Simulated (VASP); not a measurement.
# Whole or split: adsorption on rutile SnO2(110), part 2 of 4

Do small molecules bind whole or split on this face, and how strongly? Model: rutile SnO2(110), 1 x 2, four triple layers.

VASP 6.6.1, plane waves and PAW; the level of theory is named at each step.

So far: The starting structure; Relax the state, PBE.

### 3. Potential of the state, PBE

State “clean”: a tighter run that also writes the potential.

Level: PBE with D3(BJ); plane waves and PAW (Sn_d, O).

Contents of INCAR:

```
SYSTEM = SnO2
PREC = Normal
ENCUT = 400
EDIFF = 1E-06
NELM = 120
ISMEAR = 0
SIGMA = 0.05
LREAL = Auto
ALGO = Fast
GGA = PE
IVDW = 12
NBANDS = 246
LASPH = .TRUE.
LORBIT = 11
LWAVE = .FALSE.
LCHARG = .TRUE.
NCORE = 6
IDIPOL = 3
LDIPOL = .TRUE.
DIPOL = 0.5 0.5 0.5
LVHAR = .TRUE.
LVACPOTAV = .TRUE.
NEDOS = 1500
```

Contents of POSCAR:

```
SnO2
1.0
    6.8306515060      0.0000000000      0.0000000000
    0.0000000000      6.4800000000      0.0000000000
    0.0000000000      0.0000000000     26.9099313470
Sn O
16 32
Selective dynamics
Direct
    0.0000000000      0.0000000000      0.3096246120  F F F
    0.5000000000      0.2500000000      0.3096246120  F F F
    0.0000000000      0.5000000000      0.3096246120  F F F
    0.5000000000      0.7500000000      0.3096246120  F F F
    0.5000000000      0.0000000000      0.4365415370  F F F
    0.0000000000      0.2500000000      0.4365415370  F F F
    0.5000000000      0.5000000000      0.4365415370  F F F
    0.0000000000      0.7500000000      0.4365415370  F F F
    0.9999999735      0.9999999900      0.5643894421  T T T
    0.4999999848      0.2499999985      0.5601951655  T T T
    0.9999999577      0.4999999831      0.5643894455  T T T
    0.4999999892      0.7499999527      0.5601951660  T T T
    0.5000000582      0.0000000350      0.6843984199  T T T
    0.0000000381      0.2500001617      0.6952599634  T T T
    0.5000001362      0.4999999777      0.6843984170  T T T
    0.9999999633      0.7499998618      0.6952599647  T T T
    0.8050000000      0.2500000000      0.3096246120  F F F
    0.1950000000      0.2500000000      0.3096246120  F F F
    0.5000000000      0.0000000000      0.3591222130  F F F
    0.5000000000      0.0000000000      0.2601270110  F F F
    0.8050000000      0.7500000000      0.3096246120  F F F
    0.1950000000      0.7500000000      0.3096246120  F F F
    0.5000000000      0.5000000000      0.3591222130  F F F
    0.5000000000      0.5000000000      0.2601270110  F F F
    0.3050000000      0.2500000000      0.4365415370  F F F
    0.6950000000      0.2500000000      0.4365415370  F F F
    0.0000000000      0.0000000000      0.4860391380  F F F
    0.0000000000      0.0000000000      0.3870439360  F F F
    0.3050000000      0.7500000000      0.4365415370  F F F
    0.6950000000      0.7500000000      0.4365415370  F F F
    0.0000000000      0.5000000000      0.4860391380  F F F
    0.0000000000      0.5000000000      0.3870439360  F F F
    0.8037714533      0.2499999091      0.5623616591  T T T
    0.1962285583      0.2500000309      0.5623620492  T T T
    0.5000002530      0.0000000099      0.6097380371  T T T
    0.4999998086      0.9999999731      0.5129209346  T T T
    0.8037714495      0.7499999441      0.5623616494  T T T
    0.1962285752      0.7500000172      0.5623620393  T T T
    0.5000003382      0.4999999881      0.6097380468  T T T
    0.4999998005      0.4999999537      0.5129209323  T T T
    0.3147366273      0.2500000179      0.6944906656  T T T
    0.6852632894      0.2499999925      0.6944911851  T T T
    0.0000003364      0.9999999992      0.7393746529  T T T
    0.9999997546      0.9999999926      0.6409158895  T T T
    0.3147365961      0.7499999351      0.6944906885  T T T
    0.6852632986      0.7500000497      0.6944911582  T T T
    0.0000001455      0.4999999854      0.7393747020  T T T
    0.9999996928      0.5000000076      0.6409159308  T T T
```

Contents of KPOINTS:

```
Automatic mesh
0
Monkhorst-Pack
2 2 1
0 0 0
```

The projector-augmented-wave data sets are Sn_d and O (PBE family, release 64).

The run is started by

```bash
> mpirun -np 6 vasp_std
```

Output:

```text
[banner, memory and clock lines left out]
running    6 mpi-ranks, on    1 nodes
[...]
[... a notice as in an earlier step ...]

 LDA part: xc-table for (Slater+PW92), standard interpolation
 POSCAR, INCAR and KPOINTS ok, starting setup
[...]
entering main loop
       N       E                     dE             d eps       ncg     rms          rms(c)
DAV:   1     0.663649584639E+04    0.66365E+04   -0.15833E+05   500   0.180E+03
DAV:   2     0.103357949880E+04   -0.56029E+04   -0.54246E+04   564   0.534E+02
DAV:   3    -0.218952540816E+03   -0.12525E+04   -0.12180E+04   546   0.268E+02
DAV:   4    -0.339317761171E+03   -0.12037E+03   -0.11832E+03   584   0.885E+01
[...]
RMM:  20    -0.292579102195E+03   -0.24918E-04   -0.45538E-06   542   0.485E-03    0.200E-03
RMM:  21    -0.292579117058E+03   -0.14864E-04   -0.17568E-06   391   0.275E-03    0.110E-03
RMM:  22    -0.292579128710E+03   -0.11652E-04   -0.20008E-06   401   0.285E-03    0.206E-03
 num prob  num prob  num prob RMM:  23    -0.292579139073E+03   -0.10363E-04   -0.13122E-06   397   0.271E-03    0.766E-04
WARNING in EDDRMM: call to ZHEGV failed, returncode =   6  3    171
 num prob  num prob RMM:  24    -0.292579146117E+03   -0.70446E-05   -0.17220E-06   434   0.279E-03    0.342E-04
WARNING in EDDRMM: call to ZHEGV failed, returncode =   8  4    171
WARNING in EDDRMM: call to ZHEGV failed, returncode =   8  4    173
 num prob RMM:  25    -0.292579149453E+03   -0.33355E-05   -0.13953E-06   414   0.231E-03    0.476E-04
 num prob  num prob  num prob WARNING in EDDRMM: call to ZHEGV failed, returncode =   8  4    222
WARNING in EDDRMM: call to ZHEGV failed, returncode =   8  4    228
RMM:  26    -0.292579150916E+03   -0.14635E-05   -0.16177E-06   368   0.192E-03    0.245E-04
 num prob RMM:  27    -0.292579151400E+03   -0.48392E-06   -0.13645E-06   325   0.196E-03
|                                                                             |
|           W    W    AA    RRRRR   N    N  II  N    N   GGGG   !!!           |
|           W    W   A  A   R    R  NN   N  II  NN   N  G    G  !!!           |
|           W    W  A    A  R    R  N N  N  II  N N  N  G       !!!           |
|           W WW W  AAAAAA  RRRRR   N  N N  II  N  N N  G  GGG   !            |
|           WW  WW  A    A  R   R   N   NN  II  N   NN  G    G                |
|           W    W  A    A  R    R  N    N  II  N    N   GGGG   !!!           |
|                                                                             |
|     Did not find any points to average over, which means that no vacuum     |
|     field-free region was found. Please increase the size of  your cell     |
|     in the dimension of the dipole correction to obtain accurate            |
|     workfunction values.                                                    |
|                                                                             |

   1 F= -.30111126E+03 E0= -.30111126E+03  d E =-.907506E-12
```

Elapsed: 82 s, on 6 MPI ranks of Intel Xeon Platinum 8488C (Sapphire Rapids), shared host; peak memory 1.4 GiB.

OUTCAR, selected parts (step 3):

```text
  LATTYP: Found a simple orthorhombic cell.
 ALAT       =     6.4800000000
 B/A-ratio  =     1.0541128867
 C/A-ratio  =     4.1527671832

 Subroutine GETGRP returns: Found  4 space group operations
 (whereof  4 operations were pure point group operations)

The static configuration has the point symmetry C_2v.

 Found      1 irreducible k-points:

   k-points           NKPTS =      1   k-points in BZ     NKDIM =      1   number of bands    NBANDS=    246

   dimension x,y,z NGX =    36 NGY =   32 NGZ =  140
   dimension x,y,z NGXF=    72 NGYF=   64 NGZF=  280

   ENCUT  =  400.0 eV  29.40 Ry    5.42 a.u.  11.14 10.57 43.88*2*pi/ulx,y,z

   NELECT =     416.0000    total number of electrons

 dipolmoment           0.000000      0.000000      0.063973 electrons x Angstroem

 E-fermi :  -0.0954

 k-point     1 :       0.2500    0.2500    0.0000
  band No.  band energies     occupation
    ...
    204      -0.6647      2.00000
    205      -0.6571      2.00000
    206      -0.6028      2.00000
    207      -0.4422      2.00000
    208      -0.3412      2.00000
    209       0.6138      0.00000
    210       1.2472      0.00000
    211       1.5201      0.00000
    212       2.0087      0.00000
    213       2.9175      0.00000
    ...

 Edisp (eV)   -8.53211

  Total     -19.24829   -38.24760   -23.38747     0.00000     0.00000     0.00000
  in kB     -25.89125   -51.44760   -31.45894     0.00000     0.00000     0.00000
  external pressure =      -36.27 kB  Pullay stress =        0.00 kB

 POSITION                                       TOTAL-FORCE (eV/Angst)
 -----------------------------------------------------------------------------------
      0.00000      0.00000      8.33198         0.000000      0.000000      1.929674
      3.41533      1.62000      8.33198         0.000000      0.000000     -2.252810
      0.00000      3.24000      8.33198         0.000000      0.000000      1.929674
      3.41533      4.86000      8.33198         0.000000      0.000000     -2.252810
      3.41533      0.00000     11.74730        -0.000000      0.000000     -0.705537
      0.00000      1.62000     11.74730         0.000000      0.000000      0.466819
      3.41533      3.24000     11.74730        -0.000000      0.000000     -0.705537
      0.00000      4.86000     11.74730         0.000000      0.000000      0.466819
      6.83065      6.48000     15.18768        -0.000000      0.000000      0.031476
      3.41533      1.62000     15.07481         0.000000      0.000000      0.016222
      6.83065      3.24000     15.18768        -0.000000      0.000000      0.031476
      3.41533      4.86000     15.07481         0.000000      0.000000      0.016222
      3.41533      0.00000     18.41711         0.000000      0.000000      0.019309
      0.00000      1.62000     18.70940         0.000000      0.000000     -0.000412
      3.41533      3.24000     18.41711         0.000000      0.000000      0.019309
      6.83065      4.86000     18.70940        -0.000000      0.000000     -0.000412
      5.49867      1.62000      8.33198         1.574409      0.000000     -0.641280
      1.33198      1.62000      8.33198        -1.574409      0.000000     -0.641280
      3.41533      0.00000      9.66395        -0.000000      0.000000      0.836357
      3.41533      0.00000      7.00000        -0.000000      0.000000      1.230813
      5.49867      4.86000      8.33198         1.574409      0.000000     -0.641280
      1.33198      4.86000      8.33198        -1.574409      0.000000     -0.641280
      3.41533      3.24000      9.66395        -0.000000      0.000000      0.836357
      3.41533      3.24000      7.00000        -0.000000      0.000000      1.230813
      2.08335      1.62000     11.74730         0.085198      0.000000      0.037736
      4.74730      1.62000     11.74730        -0.085198      0.000000      0.037736
      0.00000      0.00000     13.07928         0.000000      0.000000     -0.162813
      0.00000      0.00000     10.41533         0.000000      0.000000     -0.245349
      2.08335      4.86000     11.74730         0.085198      0.000000      0.037736
      4.74730      4.86000     11.74730        -0.085198      0.000000      0.037736
      0.00000      3.24000     13.07928         0.000000      0.000000     -0.162813
      0.00000      3.24000     10.41533         0.000000      0.000000     -0.245349
      5.49028      1.62000     15.13311         0.020964      0.000000      0.001475
      1.34037      1.62000     15.13312        -0.020964      0.000000      0.001475
      3.41533      0.00000     16.40801         0.000000      0.000000      0.014966
      3.41532      6.48000     13.80267         0.000000     -0.000000     -0.018463
      5.49028      4.86000     15.13311         0.020964      0.000000      0.001475
      1.34037      4.86000     15.13312        -0.020964     -0.000000      0.001475
[...]
-----------------------------------------------------------------------------------
    total drift:                                0.001172      0.001451      0.087263

  FREE ENERGIE OF THE ION-ELECTRON SYSTEM (eV)
  ---------------------------------------------------
  free  energy   TOTEN  =      -301.1112581911 eV

  energy  without entropy=     -301.1112581911  energy(sigma->0) =     -301.11125819

 vacuum level on the upper side and lower side of the slab         6.822         6.558

 total charge
# of ion       s       p       d       tot
------------------------------------------
    1        0.950   0.957  10.237  12.144
    2        0.912   1.036  10.318  12.267
    3        0.950   0.957  10.237  12.144
    4        0.912   1.036  10.318  12.267
    5        0.886   1.035  10.334  12.256
    6        0.880   1.023  10.326  12.229
    7        0.886   1.035  10.334  12.256
    8        0.880   1.023  10.326  12.229
    9        0.886   1.017  10.320  12.224
   10        0.879   1.047  10.346  12.272
   11        0.886   1.017  10.320  12.224
   12        0.879   1.047  10.346  12.272
   13        0.929   1.030  10.283  12.242
   14        0.914   1.020  10.302  12.237
   15        0.929   1.030  10.283  12.242
   16        0.914   1.020  10.302  12.237
   17        1.602   3.450   0.000   5.051
   18        1.602   3.450   0.000   5.051
   19        1.592   3.486   0.000   5.078
   20        1.606   3.353   0.000   4.959
   21        1.602   3.450   0.000   5.051
   22        1.602   3.450   0.000   5.051
   23        1.592   3.486   0.000   5.078
   24        1.606   3.353   0.000   4.959
   25        1.586   3.495   0.000   5.081
   26        1.586   3.495   0.000   5.081
   27        1.586   3.486   0.000   5.073
   28        1.586   3.496   0.000   5.082
   29        1.586   3.495   0.000   5.081
   30        1.586   3.495   0.000   5.081
   31        1.586   3.486   0.000   5.073
   32        1.586   3.496   0.000   5.082
   33        1.586   3.493   0.000   5.079
   34        1.586   3.493   0.000   5.079
   35        1.586   3.516   0.000   5.103
   36        1.587   3.520   0.000   5.108
   37        1.586   3.493   0.000   5.079
[...]
--------------------------------------------------
tot         65.428 127.371 164.934 357.733

[... 1 part as in an earlier step ...]

[... 3 further parts left out ...]
```

Read from the output:

| Item | Value |
| --- | --- |
| energy(sigma→0) of the program | -301.1113 eV |

(Continued in part 3 of 4.)

[Lines on the potential files, build, host, timing and source positions are cut from VASP's logs without a mark.]

[Logs are printed without paths, hosts, clocks, repeated set-up lines and the standing remarks that a program may print on its own settings, such as how far it seeks lower states.]

[Hosts, paths, dates, database ids (printed as entryN), source tags and the programs' standing remarks are cut or masked in the printed files.]

[In band tables of VASP the shares of atoms and orbitals are scaled to a sum of 1 inside the atoms' spheres.]
